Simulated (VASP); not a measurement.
# LuAs (Fm-3m) in VASP: single point with PBEsol

Aim: the single point of LuAs with PBEsol.

Everything below comes from runs of VASP 6.6.1. Logs are shortened: lines on timing, memory, paths and dates and some standing lists are left out, and cuts for length are marked.

## (1) The cell of the first run

Symmetry: Fm-3m, No. 225, cubic system. The conventional cell has a = 5.725 Å, b = 5.725 Å, c = 5.725 Å, α = 90.00°, β = 90.00°, γ = 90.00°. Within 3.8 Å of Lu (site symmetry m-3m) lie 6 As at 2.86 Å. As (site symmetry m-3m) has 6 Lu at 2.86 Å within 3.8 Å.

## (2) Single point, PBEsol

File INCAR:

```
PREC     = Accurate       # precision mode
ENCUT    = 600            # plane-wave cutoff, eV
EDIFF    = 1E-6           # SCF threshold, eV
ISMEAR   = -1             # smearing method
SIGMA    = 0.0172         # smearing width, eV
LREAL    = F              # projectors in reciprocal space
LASPH    = T              # aspherical terms in the spheres
NELM     = 120            # most SCF steps
ALGO     = Normal         # electronic algorithm
ISIF     = 2              # what is computed and relaxed
LWAVE    = F              # write WAVECAR
LCHARG   = T              # write CHGCAR
GGA      = PS             # functional
LELF     = T              # ELF
LVHAR    = T            
NBANDS   = 22             # bands
GGA_COMPAT= F
```

File KPOINTS:

```
regular mesh
0
Gamma
  10 10 10
```

File POSCAR:

```
LuAs
1.0
    0.0000000000      2.8624380000      2.8624380000
    2.8624380000      0.0000000000      2.8624380000
    2.8624380000      2.8624380000      0.0000000000
Lu As
1 1
Direct
    0.0000000000      0.0000000000      0.0000000000
    0.5000000000      0.5000000000      0.5000000000
```

Potentials or basis: VASP PAW PBE potentials, release 64 (Lu, As).

Launch:

```
$ cat potpaw_PBE.64/Lu/POTCAR potpaw_PBE.64/As/POTCAR > POTCAR
$ mpirun -np 1 vasp_std > vasp.out
```

OUTCAR:

```text
PREC = Accurate
   ENCUT = 600
   EDIFF = 1E-6
   ISMEAR = -1
   LREAL = F
   LASPH = T
   NELM = 120
   ISIF = 2
   GGA = PS

 ion  position               nearest neighbor table
   1  0.000  0.000  0.000-   2 2.86   2 2.86   2 2.86   2 2.86   2 2.86   2 2.86
   2  0.500  0.500  0.500-   1 2.86   1 2.86   1 2.86   1 2.86   1 2.86   1 2.86

  LATTYP: Found a face centered cubic cell.
 ALAT       =     5.7248760000

  Lattice vectors:

 A1 = (   0.0000000000,   2.8624380000,   2.8624380000)
 A2 = (   2.8624380000,   0.0000000000,   2.8624380000)
 A3 = (   2.8624380000,   2.8624380000,   0.0000000000)

Analysis of symmetry for initial positions (statically):
=====================================================================
 Subroutine PRICEL returns:
 Original cell was already a primitive cell.

 Routine SETGRP: Setting up the symmetry group for a
 face centered cubic supercell.

 Subroutine GETGRP returns: Found 48 space group operations
 (whereof 48 operations were pure point group operations)
 out of a pool of 48 trial point group operations.

The static configuration has the point symmetry O_h .

Analysis of symmetry for dynamics (positions and initial velocities):
=====================================================================
 Subroutine PRICEL returns:
 Original cell was already a primitive cell.

 Routine SETGRP: Setting up the symmetry group for a
 face centered cubic supercell.

 Subroutine GETGRP returns: Found 48 space group operations
 (whereof 48 operations were pure point group operations)
 out of a pool of 48 trial point group operations.

The dynamic configuration has the point symmetry O_h .

 Subroutine INISYM returns: Found 48 space group operations
 (whereof 48 operations are pure point group operations),
 and found     1 'primitive' translations

----------------------------------------------------------------------------------------

                                     Primitive cell

  volume of cell :      46.9071

  direct lattice vectors                    reciprocal lattice vectors
     0.000000000  2.862438000  2.862438000    -0.174676272  0.174676272  0.174676272
     2.862438000  0.000000000  2.862438000     0.174676272 -0.174676272  0.174676272
     2.862438000  2.862438000  0.000000000     0.174676272  0.174676272 -0.174676272

  length of vectors
     4.048098641  4.048098641  4.048098641     0.302548179  0.302548179  0.302548179

  position of ions in fractional coordinates (direct lattice)
     0.000000000  0.000000000  0.000000000
     0.500000000  0.500000000  0.500000000

  ion indices of the primitive-cell ions
   primitive index   ion index
                 1           1
                 2           2

----------------------------------------------------------------------------------------

 KPOINTS: regular mesh

Automatic generation of k-mesh.
 Grid dimensions read from file:
 generate k-points for:   10   10   10

 Generating k-lattice:

  Cartesian coordinates                     Fractional coordinates (reciprocal lattice)
    -0.017467627  0.017467627  0.017467627     0.100000000  0.000000000  0.000000000
     0.017467627 -0.017467627  0.017467627     0.000000000  0.100000000  0.000000000
     0.017467627  0.017467627 -0.017467627     0.000000000  0.000000000  0.100000000

  Length of vectors
     0.030254818  0.030254818  0.030254818

  Shift w.r.t. Gamma in fractional coordinates (k-lattice)
     0.000000000  0.000000000  0.000000000

 Subroutine IBZKPT returns following result:
 ===========================================

 Found     47 irreducible k-points:

 Following reciprocal coordinates:
            Coordinates               Weight
  0.000000  0.000000  0.000000      1.000000
  0.100000  0.000000  0.000000      8.000000
  0.200000  0.000000  0.000000      8.000000
  0.300000  0.000000  0.000000      8.000000
  0.400000  0.000000  0.000000      8.000000
  0.500000  0.000000  0.000000      4.000000
[... 16 lines left out ...]
  0.300000  0.300000  0.000000      6.000000
  0.400000  0.300000  0.000000     24.000000
 [... further k-points ...]
   k-points           NKPTS =     47   k-points in BZ     NKDIM =     47   number of bands    NBANDS=     22
   number of dos      NEDOS =    301   number of ions     NIONS =      2
   total plane-waves  NPLWV =  32768
   dimension x,y,z NGX =    32 NGY =   32 NGZ =   32
   dimension x,y,z NGXF=    64 NGYF=   64 NGZF=   64
   ions per type =               1   1
   NGX,Y,Z   is equivalent  to a cutoff of  13.14, 13.14, 13.14 a.u.
   NGXF,Y,Z  is equivalent  to a cutoff of  26.28, 26.28, 26.28 a.u.
 SYSTEM =  unknown system
   PREC   = accura    normal or accurate (medium, high low for compatibility)
   ISTART =      0    job   : 0-new  1-cont  2-samecut
   ICHARG =      2    charge: 1-file 2-atom 10-const
   ISPIN  =      1    spin polarized calculation?
   LNONCOLLINEAR =      F non collinear calculations
   LSORBIT =      F    spin-orbit coupling
   LASPH  =      T    aspherical Exc in radial PAW
   ENCUT  =  600.0 eV  44.10 Ry    6.64 a.u.   8.09  8.09  8.09*2*pi/ulx,y,z
   NELM   =    120;   NELMIN=  2; NELMDL= -5     # of ELM steps
   EDIFF  = 0.1E-05   stopping-criterion for ELM
   LREAL  =      F    real-space projection
   EDIFFG = 0.1E-04   stopping-criterion for IOM
   NSW    =      0    number of steps for IOM
   IBRION =     -1    ionic relax: 0-MD 1-quasi-New 2-CG
   NFREE  =      0    steps in history (QN), initial steepest desc. (CG)
   ISIF   =      2    stress and relaxation
   ISYM   =      2    0-nonsym 1-usesym 2-fastsym
   POTIM  = 0.5000    time-step for ionic-motion
   TEBEG  =    0.0;   TEEND  =   0.0 temperature during run
   PSTRESS=    0.0 pullay stress
   NELECT =      30.0000    total number of electrons
   NUPDOWN=      -1.0000    fix difference up-down
   EMIN   =  10.00;   EMAX   =-10.00  energy-range for DOS
   EFERMI =   0.00;   METHOD = LEGACY
   ISMEAR =    -1;   SIGMA  =   0.02  broadening in eV -4-tet -1-fermi 0-gaus
   EFERMI_NEDOS =   21; number of points for ismear=-14 and -15
   IALGO  =     38    algorithm
   IMIX   =      4    mixing-type and parameters
     AMIX     =   0.40;   BMIX     =  1.00
     AMIX_MAG =   1.60;   BMIX_MAG =  1.00
  volume/ion in A,a.u.               =      23.45       158.27
  Fermi-wavevector in a.u.,A,eV,Ry     =   1.410487  2.665434 27.068441  1.989474
  Thomas-Fermi vector in A             =   2.532436
   LORBIT       =      0    0 simple, 1 ext, 2 COOP (PROOUT), +10 PAW based schemes
   GGA     = PS    functional components
   LHFCALC =     F    Hartree Fock is set to
   AEXX    =    0.0000 exact exchange contribution
   IVDW    =     0    specifies the selected vdW correction
   LEPSILON=     F    determine dielectric tensor
   LRPA    =     F    only Hartree local field effects (RPA)
 non-spin polarized calculation
  energy-cutoff  :      600.00
  volume of cell :       46.91
 maximum number of plane-waves:      1588
   NGX = 17   NGY = 17   NGZ = 17

 number of electron      30.0000000 magnetization

 Free energy of the ion-electron system (eV)
  ---------------------------------------------------
  ext. energy  EPLUGINS =         0.00000000
  ---------------------------------------------------
  free energy    TOTEN  =       -12.94605783 eV

  energy without entropy =      -12.94550825  energy(sigma->0) =      -12.94578304

 E-fermi :   3.4681     XC(G=0): -10.7871

 val. band max:        3.4626722169   @ k =   0.3000   0.3000   0.0000
 cond. band min:       3.4823644958   @ k =   0.1000   0.1000   0.0000
 fundamental gap:      0.0196922789
 Fermi energy:         3.4680536715

 k-point     1 :       0.0000    0.0000    0.0000
  band No.  band energies     occupation
      1     -52.7228      2.00000
      2     -23.3507      2.00000
      3     -23.3507      2.00000
      4     -23.3507      2.00000
      5      -8.0357      2.00000
      6      -1.4705      2.00000
[... 14 lines left out ...]
     21       6.5147      0.00000
     22      11.4038      0.00000

 k-point     2 :       0.1000    0.0000    0.0000
  band No.  band energies     occupation
      1     -52.7225      2.00000
      2     -23.3627      2.00000
      3     -23.3517      2.00000
      4     -23.3517      2.00000
      5      -7.9159      2.00000
      6      -1.4737      2.00000
[... 14 lines left out ...]
     21       7.4316      0.00000
     22      11.8145      0.00000

 k-point     3 :       0.2000    0.0000    0.0000
  band No.  band energies     occupation
      1     -52.7217      2.00000
      2     -23.3938      2.00000
      3     -23.3544      2.00000
      4     -23.3544      2.00000
      5      -7.5776      2.00000
      6      -1.4823      2.00000
[... 14 lines left out ...]
     21       9.0140      0.00000
     22      12.4889      0.00000

 k-point     4 :       0.3000    0.0000    0.0000
  band No.  band energies     occupation
      1     -52.7208      2.00000
      2     -23.4319      2.00000
      3     -23.3577      2.00000
      4     -23.3577      2.00000
      5      -7.0922      2.00000
      6      -1.4944      2.00000
[... 14 lines left out ...]
     21       9.6692      0.00000
     22      12.3717      0.00000

 k-point     5 :       0.4000    0.0000    0.0000
  band No.  band energies     occupation
      1     -52.7200      2.00000
      2     -23.4623      2.00000
      3     -23.3604      2.00000
      4     -23.3604      2.00000
      5      -6.6109      2.00000
      6      -1.5151      2.00000
[... 417 lines left out ...]
 k-point    22 :      -0.2000    0.2000    0.0000
  band No.  band energies     occupation
      1     -52.7204      2.00000
      2     -23.4245      2.00000
      3     -23.3818      2.00000
      4     -23.3560      2.00000
      5      -7.0006      2.00000
      6      -1.4766      2.00000
[... 14 lines left out ...]
     21      10.8253      0.00000
     22      12.8229      0.00000

 k-point    23 :       0.3000    0.3000    0.0000
  band No.  band energies     occupation
      1     -52.7201      2.00000
      2     -23.4204      2.00000
      3     -23.3780      2.00000
      4     -23.3780      2.00000
      5      -7.0587      2.00000
      6      -1.4518      2.00000
[... 14 lines left out ...]
     21      10.3262      0.00000
     22      13.7521      0.00000

 k-point    24 :       0.4000    0.3000    0.0000
  band No.  band energies     occupation
      1     -52.7194      2.00000
      2     -23.4359      2.00000
      3     -23.3857      2.00000
      4     -23.3823      2.00000
      5      -6.8506      2.00000
      6      -1.4538      2.00000
[... 14 lines left out ...]
     21       9.4591      0.00000
     22      13.2706      0.00000

 [... further k-points ...]

------------------------ aborting loop because EDIFF is reached ----------------------------------------

  FORCE on cell =-STRESS in cart. coord.  units (eV):
  Direction    XX          YY          ZZ          XY          YZ          ZX
  --------------------------------------------------------------------------------------
  -------------------------------------------------------------------------------------
  Total       -1.2121002     -1.2121002     -1.2121002      0.0000000      0.0000000      0.0000000
  in kB      -41.4010003    -41.4010003    -41.4010003      0.0000000      0.0000000      0.0000000
  external PRESSURE =     -41.4010003 kB  Pullay stress =       0.0000000 kB

 VOLUME and BASIS-vectors are now :
 -----------------------------------------------------------------------------
  energy-cutoff  :      600.00
  volume of cell :       46.91
      direct lattice vectors                 reciprocal lattice vectors
     0.000000000  2.862438000  2.862438000    -0.174676272  0.174676272  0.174676272
     2.862438000  0.000000000  2.862438000     0.174676272 -0.174676272  0.174676272
     2.862438000  2.862438000  0.000000000     0.174676272  0.174676272 -0.174676272

 POSITION                                       TOTAL-FORCE (eV/Angst)
 -----------------------------------------------------------------------------------
      0.00000      0.00000      0.00000        -0.000000     -0.000000      0.000000
      2.86244      2.86244      2.86244         0.000000      0.000000     -0.000000
 -----------------------------------------------------------------------------------
    total drift:                                0.000000     -0.000000     -0.000000

  FREE ENERGIE OF THE ION-ELECTRON SYSTEM (eV)
  ---------------------------------------------------
  free  energy   TOTEN  =       -12.9460578323 eV

  energy  without entropy=      -12.9455082455  energy(sigma->0) =      -12.94578304
```

Wall time 44 s (1 thread of Intel Xeon 8481C, shared host); peak memory 0.23 GiB.

Results:

```yaml
Free_energy: -12.9461 eV
Pressure: -4.1 GPa
Band_gap_on_the_k_mesh: zero (bands 15 and 16 overlap by 1.11 eV)
```

Levels at points of the mesh, in eV from the Fermi level:
```csv
k point,band 11,band 12,band 13,band 14,band 15,band 16,band 17,band 18,band 19,band 20
"(0.00, 0.00, 0.00)",-4.86,-4.86,0.57,0.57,0.57,1.45,1.45,1.45,2.33,2.33
"(0.50, 0.00, 0.00)",-4.87,-4.86,-4.85,-2.10,-2.10,3.59,4.03,4.03,4.04,7.11
"(0.50, 0.50, 0.00)",-4.88,-4.88,-3.30,-0.91,-0.91,-0.54,2.63,3.47,4.89,4.89
```

Caveat: the cell stands under tension; the PAW data sets were made with another functional, which shifts forces and pressure a little; spin-orbit coupling is left out, which moves the levels of the heavy elements.
